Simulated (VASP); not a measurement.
# Be3ZnSe4 (R3m) in VASP: further runs

Runs on Be3ZnSe4. Level: PBE. Tasks: relaxation of cell and atoms.

All numbers are computed with VASP 6.6.1; they aren't measurements. Logs are shortened: lines on timing, memory, paths and dates and some standing lists are left out, and cuts for length are marked.

### Step 1. Starting point

The structure is trigonal, space group R3m (No. 160). The conventional cell has a = 3.692 Å, b = 3.692 Å, c = 36.180 Å, α = 90.00°, β = 90.00°, γ = 120.00°. Be (site symmetry 3m) has 4 Se at 2.24 to 2.26 Å as nearest neighbours. Be (site symmetry 3m) is surrounded by 4 Se at 2.26 Å. Be (site symmetry 3m) has 4 Se at 2.26 Å as nearest neighbours. Around Zn (site symmetry 3m) lie 4 Se at 2.26 to 2.33 Å. Se (site symmetry 3m) is surrounded by 3 Be at 2.24 Å and 1 Zn at 2.33 Å. Around Se (site symmetry 3m) lie 4 Be at 2.26 Å. Se (site symmetry 3m) has 4 Be at 2.26 Å as nearest neighbours. Around Se (site symmetry 3m) lie 3 Zn at 2.26 Å and 1 Be at 2.26 Å.

The cell was built by a generator and needn't be a form met in nature.

### Step 2. Relaxation of cell and atoms, PBE

The input, INCAR:

```
SYSTEM = Be3ZnSe4
ALGO = Fast ; EDIFF = 1E-4
EDIFFG = -0.08 ; ENCUT = 520
GGA = PE ; IBRION = 2
ISIF = 3 ; ISMEAR = 0
LASPH = .TRUE. ; LCHARG = .FALSE.
LREAL = .FALSE. ; LWAVE = .FALSE.
NELM = 60 ; NSW = 24
PREC = Normal ; SIGMA = 0.15
```

The input, KPOINTS:

```
k-points
0
G
  4 4 4
  0 0 0
```

The input, POSCAR:

```
Be3ZnSe4
1.0
    1.8460000000      1.0657886000     12.0600000000
   -1.8460000000      1.0657886000     12.0600000000
    0.0000000000     -2.1315771900     12.0600000000
Be Zn Se
3 1 4
Direct
    0.2500000000      0.2500000000      0.2500000000
    0.5000000000      0.5000000000      0.5000000000
    0.7500000000      0.7500000000      0.7500000000
    0.0000000000      0.0000000000      0.0000000000
    0.9355000000      0.9355000000      0.9355000000
    0.1875000000      0.1875000000      0.1875000000
    0.4375000000      0.4375000000      0.4375000000
    0.6875000000      0.6875000000      0.6875000000
```

Potentials or basis: VASP PAW PBE potentials, release 64 (Be, Zn, Se).

The run is started by

```
cat potpaw_PBE.64/Be/POTCAR potpaw_PBE.64/Zn/POTCAR potpaw_PBE.64/Se/POTCAR > POTCAR
mpirun -np 1 vasp_std > vasp.out
```

OUTCAR:

```text
SYSTEM = Be3ZnSe4
   EDIFF = 1E-4
   EDIFFG = -0.08
   ENCUT = 520
   GGA = PE
   IBRION = 2
   ISIF = 3
   ISMEAR = 0
   LASPH = .TRUE.
   LREAL = .FALSE.
   NELM = 60
   NSW = 24
   PREC = Normal

 ion  position               nearest neighbor table
   1  0.250  0.250  0.250-   5 2.24   5 2.24   5 2.24   6 2.26
   2  0.500  0.500  0.500-   6 2.26   6 2.26   6 2.26   7 2.26
   3  0.750  0.750  0.750-   7 2.26   7 2.26   7 2.26   8 2.26
   4  0.000  0.000  0.000-   8 2.26   8 2.26   8 2.26   5 2.33
   5  0.935  0.935  0.935-   1 2.24   1 2.24   1 2.24   4 2.33
   6  0.188  0.188  0.188-   2 2.26   2 2.26   2 2.26   1 2.26
   7  0.438  0.438  0.438-   3 2.26   3 2.26   3 2.26   2 2.26
   8  0.688  0.688  0.688-   4 2.26   4 2.26   4 2.26   3 2.26

  LATTYP: Found a trigonal (rhomboedric) cell.
 ALAT       =    12.2469270162
 COS(alpha) =     0.9545599156

  Lattice vectors:

 A1 = (   1.8460000000,   1.0657886000,  12.0600000000)
 A2 = (  -1.8460000000,   1.0657886000,  12.0600000000)
 A3 = (   0.0000000000,  -2.1315771900,  12.0600000000)

Analysis of symmetry for initial positions (statically):
=====================================================================
 Subroutine PRICEL returns:
 Original cell was already a primitive cell.

 Routine SETGRP: Setting up the symmetry group for a
 trigonal (rhombohedral) supercell.

 Subroutine GETGRP returns: Found  6 space group operations
 (whereof  6 operations were pure point group operations)
 out of a pool of 12 trial point group operations.

The static configuration has the point symmetry C_3v.

Analysis of symmetry for dynamics (positions and initial velocities):
=====================================================================
 Subroutine PRICEL returns:
 Original cell was already a primitive cell.

 Routine SETGRP: Setting up the symmetry group for a
 trigonal (rhombohedral) supercell.

 Subroutine GETGRP returns: Found  6 space group operations
 (whereof  6 operations were pure point group operations)
 out of a pool of 12 trial point group operations.

The dynamic configuration has the point symmetry C_3v.

 Subroutine INISYM returns: Found  6 space group operations
 (whereof  6 operations are pure point group operations),
 and found     1 'primitive' translations

----------------------------------------------------------------------------------------

                                     Primitive cell

  volume of cell :     142.3644

  direct lattice vectors                    reciprocal lattice vectors
     1.846000000  1.065788600 12.060000000     0.270855905  0.156378730  0.027639580
    -1.846000000  1.065788600 12.060000000    -0.270855905  0.156378730  0.027639580
     0.000000000 -2.131577190 12.060000000     0.000000000 -0.312757459  0.027639580

  length of vectors
    12.246927016 12.246927016 12.246927015     0.313976392  0.313976392  0.313976392

  position of ions in fractional coordinates (direct lattice)
     0.250000000  0.250000000  0.250000000
     0.500000000  0.500000000  0.500000000
     0.750000000  0.750000000  0.750000000
     0.000000000  0.000000000  0.000000000
     0.935500000  0.935500000  0.935500000
     0.187500000  0.187500000  0.187500000
     0.437500000  0.437500000  0.437500000
     0.687500000  0.687500000  0.687500000

  ion indices of the primitive-cell ions
   primitive index   ion index
                 1           1
                 2           2
                 3           3
                 4           4
                 5           5
                 6           6
                 7           7
                 8           8

----------------------------------------------------------------------------------------

 KPOINTS: k-points

Automatic generation of k-mesh.
 Grid dimensions read from file:
 generate k-points for:    4    4    4

 Generating k-lattice:

  Cartesian coordinates                     Fractional coordinates (reciprocal lattice)
     0.067713976  0.039094682  0.006909895     0.250000000  0.000000000  0.000000000
    -0.067713976  0.039094682  0.006909895     0.000000000  0.250000000  0.000000000
     0.000000000 -0.078189365  0.006909895     0.000000000  0.000000000  0.250000000

  Length of vectors
     0.078494098  0.078494098  0.078494098

  Shift w.r.t. Gamma in fractional coordinates (k-lattice)
     0.000000000  0.000000000  0.000000000

 Subroutine IBZKPT returns following result:
 ===========================================

 Found     13 irreducible k-points:

 Following reciprocal coordinates:
            Coordinates               Weight
  0.000000  0.000000  0.000000      1.000000
  0.250000  0.000000  0.000000      6.000000
  0.500000  0.000000  0.000000      3.000000
  0.250000  0.250000  0.000000      6.000000
  0.500000  0.250000  0.000000     12.000000
 -0.250000  0.250000  0.000000      6.000000
  0.500000  0.500000  0.000000      3.000000
  0.250000  0.250000  0.250000      2.000000
  0.500000  0.250000  0.250000      6.000000
 -0.250000  0.250000  0.250000      6.000000
  0.500000  0.500000  0.250000      6.000000
 -0.250000  0.500000  0.250000      6.000000
  0.500000  0.500000  0.500000      1.000000
   k-points           NKPTS =     13   k-points in BZ     NKDIM =     13   number of bands    NBANDS=     26
   number of dos      NEDOS =    301   number of ions     NIONS =      8
   total plane-waves  NPLWV = 343000
   dimension x,y,z NGX =    70 NGY =   70 NGZ =   70
   dimension x,y,z NGXF=   140 NGYF=  140 NGZF=  140
   ions per type =               3   1   4
   NGX,Y,Z   is equivalent  to a cutoff of   9.50,  9.50,  9.50 a.u.
   NGXF,Y,Z  is equivalent  to a cutoff of  19.00, 19.00, 19.00 a.u.
 SYSTEM =  Be3ZnSe4
   PREC   = normal    normal or accurate (medium, high low for compatibility)
   ISTART =      0    job   : 0-new  1-cont  2-samecut
   ICHARG =      2    charge: 1-file 2-atom 10-const
   ISPIN  =      1    spin polarized calculation?
   LNONCOLLINEAR =      F non collinear calculations
   LSORBIT =      F    spin-orbit coupling
   LASPH  =      T    aspherical Exc in radial PAW
   ENCUT  =  520.0 eV  38.22 Ry    6.18 a.u.  22.77 22.77 22.77*2*pi/ulx,y,z
   NELM   =     60;   NELMIN=  2; NELMDL= -5     # of ELM steps
   EDIFF  = 0.1E-03   stopping-criterion for ELM
   LREAL  =      F    real-space projection
   EDIFFG = -.8E-01   stopping-criterion for IOM
   NSW    =     24    number of steps for IOM
   IBRION =      2    ionic relax: 0-MD 1-quasi-New 2-CG
   NFREE  =      1    steps in history (QN), initial steepest desc. (CG)
   ISIF   =      3    stress and relaxation
   ISYM   =      2    0-nonsym 1-usesym 2-fastsym
   POTIM  = 0.5000    time-step for ionic-motion
   TEBEG  =    0.0;   TEEND  =   0.0 temperature during run
   PSTRESS=    0.0 pullay stress
   NELECT =      42.0000    total number of electrons
   NUPDOWN=      -1.0000    fix difference up-down
   EMIN   =  10.00;   EMAX   =-10.00  energy-range for DOS
   EFERMI =   0.00;   METHOD = LEGACY
   ISMEAR =     0;   SIGMA  =   0.15  broadening in eV -4-tet -1-fermi 0-gaus
   EFERMI_NEDOS =   21; number of points for ismear=-14 and -15
   IALGO  =     68    algorithm
   IMIX   =      4    mixing-type and parameters
     AMIX     =   0.40;   BMIX     =  1.00
     AMIX_MAG =   1.60;   BMIX_MAG =  1.00
  volume/ion in A,a.u.               =      17.80       120.09
  Fermi-wavevector in a.u.,A,eV,Ry     =   1.089827  2.059474 16.159945  1.187722
  Thomas-Fermi vector in A             =   2.226038
   LORBIT       =      0    0 simple, 1 ext, 2 COOP (PROOUT), +10 PAW based schemes
   GGA     = PE    functional components
   LHFCALC =     F    Hartree Fock is set to
   AEXX    =    0.0000 exact exchange contribution
   IVDW    =     0    specifies the selected vdW correction
   LEPSILON=     F    determine dielectric tensor
   LRPA    =     F    only Hartree local field effects (RPA)
 conjugate gradient relaxation of ions
 non-spin polarized calculation
 RMM-DIIS sequential band-by-band and
 Gauss-broadening in eV      SIGMA  =   0.15
  energy-cutoff  :      520.00
  volume of cell :      142.36
 maximum number of plane-waves:      3868
   NGX = 45   NGY = 45   NGZ = 45

--------------------------------------- Ionic step        1  -------------------------------------------

 number of electron      42.0000013 magnetization

 Free energy of the ion-electron system (eV)
  ---------------------------------------------------
  ext. energy  EPLUGINS =         0.00000000
  ---------------------------------------------------
  free energy    TOTEN  =       -31.73132040 eV

  energy without entropy =      -31.73132040  energy(sigma->0) =      -31.73132040

------------------------ aborting loop because EDIFF is reached ----------------------------------------

  FORCE on cell =-STRESS in cart. coord.  units (eV):
  Direction    XX          YY          ZZ          XY          YZ          ZX
  --------------------------------------------------------------------------------------
  -------------------------------------------------------------------------------------
  Total        6.4637134      6.4637134      4.2973069      0.0000000      0.0000000      0.0000000
  in kB       72.7430237     72.7430237     48.3621529      0.0000000      0.0000000      0.0000000
  external PRESSURE =      64.6160668 kB  Pullay stress =       0.0000000 kB

 VOLUME and BASIS-vectors are now :
 -----------------------------------------------------------------------------
  energy-cutoff  :      520.00
  volume of cell :      142.36
      direct lattice vectors                 reciprocal lattice vectors
     1.846000000  1.065788600 12.060000000     0.270855905  0.156378730  0.027639580
    -1.846000000  1.065788600 12.060000000    -0.270855905  0.156378730  0.027639580
     0.000000000 -2.131577190 12.060000000     0.000000000 -0.312757459  0.027639580
[... 253 lines left out ...]
 POSITION                                       TOTAL-FORCE (eV/Angst)
 -----------------------------------------------------------------------------------
     -0.00000      0.00000      9.12587         0.000000     -0.000000     -0.080274
     -0.00000      0.00000     18.48680         0.000000     -0.000000     -0.008280
     -0.00000      0.00000     27.87539         0.000000     -0.000000     -0.034804
     -0.00000      0.00000     36.95184        -0.000000      0.000000      0.028925
     -0.00000      0.00000     34.47837        -0.000000      0.000000      0.206301
     -0.00000      0.00000      6.88664         0.000000     -0.000000     -0.137905
     -0.00000      0.00000     16.23102        -0.000000      0.000000      0.222198
     -0.00000      0.00000     25.65712         0.000000     -0.000000     -0.196162
 -----------------------------------------------------------------------------------
    total drift:                               -0.000000      0.000000      0.002300

  FREE ENERGIE OF THE ION-ELECTRON SYSTEM (eV)
  ---------------------------------------------------
  free  energy   TOTEN  =       -32.1939159586 eV

  energy  without entropy=      -32.1939159585  energy(sigma->0) =      -32.19391596

--------------------------------------- Ionic step        8  -------------------------------------------

 number of electron      42.0000034 magnetization

 Free energy of the ion-electron system (eV)
  ---------------------------------------------------
  ext. energy  EPLUGINS =         0.00000000
  ---------------------------------------------------
  free energy    TOTEN  =       -32.20122043 eV

  energy without entropy =      -32.20122043  energy(sigma->0) =      -32.20122043

 E-fermi :   3.7306     XC(G=0):  -9.3101

 val. band max:        3.0488257866   @ k =   0.0000   0.0000   0.0000
 cond. band min:       5.2850645194   @ k =   0.5000   0.5000   0.0000
 fundamental gap:      2.2362387327
 Fermi energy:         3.7305733656

 k-point     1 :       0.0000    0.0000    0.0000
  band No.  band energies     occupation
      1     -10.8591      2.00000
      2     -10.4246      2.00000
      3     -10.2619      2.00000
      4      -9.6697      2.00000
      5      -3.6749      2.00000
      6      -3.6749      2.00000
[... 18 lines left out ...]
     25       6.6598      0.00000
     26       7.5714      0.00000
[... 368 lines left out ...]
 POSITION                                       TOTAL-FORCE (eV/Angst)
 -----------------------------------------------------------------------------------
     -0.00000      0.00000      9.10123         0.000000     -0.000000     -0.026204
     -0.00000      0.00000     18.44426        -0.000000      0.000000      0.037289
     -0.00000      0.00000     27.80750         0.000000     -0.000000     -0.003961
     -0.00000      0.00000     36.86928        -0.000000      0.000000      0.021329
     -0.00000      0.00000     34.41320        -0.000000      0.000000      0.026631
     -0.00000      0.00000      6.86280         0.000000     -0.000000     -0.057266
     -0.00000      0.00000     16.20719        -0.000000      0.000000      0.033605
     -0.00000      0.00000     25.58536         0.000000     -0.000000     -0.031423
 -----------------------------------------------------------------------------------
    total drift:                                0.000000      0.000000      0.007818

  FREE ENERGIE OF THE ION-ELECTRON SYSTEM (eV)
  ---------------------------------------------------
  free  energy   TOTEN  =       -32.2012204290 eV

  energy  without entropy=      -32.2012204290  energy(sigma->0) =      -32.20122043

 reached required accuracy - stopping structural energy minimisation
```

It took 11 min on 1 thread of Intel Xeon Platinum 8488C (Sapphire Rapids), shared host; peak memory 0.76 GiB.

What came out:

* Free energy: -32.2012 eV
* Relaxed volume: 18.89 Å³/atom
* Relaxed cell: a = 12.497 Å, b = 12.497 Å, c = 12.497 Å, α = 17.33°, β = 17.33°, γ = 17.33°
* Space group after relaxing (to 0.05 Å): R3m (No. 160)
* Energy gained by relaxing: 58.7 meV/atom
* Ionic steps: 8
* Pressure after relaxing: 0.3 GPa
* Largest force after relaxing: 0.057 eV/Å
* Band gap on the k mesh: 2.24 eV, indirect (least direct gap 2.68 eV)

Forces in eV/Å, atoms in the order of the input:
```
Be   0.000  0.000 -0.026
Be   0.000  0.000  0.037
Be   0.000  0.000 -0.004
Zn   0.000  0.000  0.021
Se   0.000  0.000  0.027
Se   0.000  0.000 -0.057
Se   0.000  0.000  0.034
Se   0.000  0.000 -0.031
```

Step by step:
```tsv
step	energy change (eV)	largest force (eV/Å)	pressure (GPa)	volume (Å³)
1	0.0000	2.0856	6.46	142.36
2	-0.3355	0.4209	-2.25	157.66
3	-0.3493	0.6738	-0.90	154.75
4	-0.3986	0.3974	-0.55	153.33
5	-0.4308	0.5285	0.56	150.41
6	-0.4594	0.2580	0.28	150.73
7	-0.4626	0.2222	0.07	150.86
8	-0.4699	0.0573	0.27	151.09
```

Final structure:
```cif
data_structure
_symmetry_space_group_name_H-M 'P 1'
_symmetry_Int_Tables_number 1
_cell_length_a 12.4968
_cell_length_b 12.4968
_cell_length_c 12.4968
_cell_angle_alpha 17.329
_cell_angle_beta 17.329
_cell_angle_gamma 17.329
_cell_volume 151.09
loop_
_atom_site_label
_atom_site_type_symbol
_atom_site_fract_x
_atom_site_fract_y
_atom_site_fract_z
_atom_site_occupancy
Be1 Be 0.24652 0.24652 0.24652 1
Be2 Be 0.49959 0.49959 0.49959 1
Be3 Be 0.75321 0.75321 0.75321 1
Zn1 Zn 0.99866 0.99866 0.99866 1
Se1 Se 0.93213 0.93213 0.93213 1
Se2 Se 0.18589 0.18589 0.18589 1
Se3 Se 0.43899 0.43899 0.43899 1
Se4 Se 0.69302 0.69302 0.69302 1
```

Caveat: the k mesh is coarse (spacing up to 0.49 Å⁻¹), so the values aren't converged; the relaxation stopped at a loose force limit of 0.08 eV/Å, so its end isn't a converged minimum.

(Continued in part 2 of 2.)
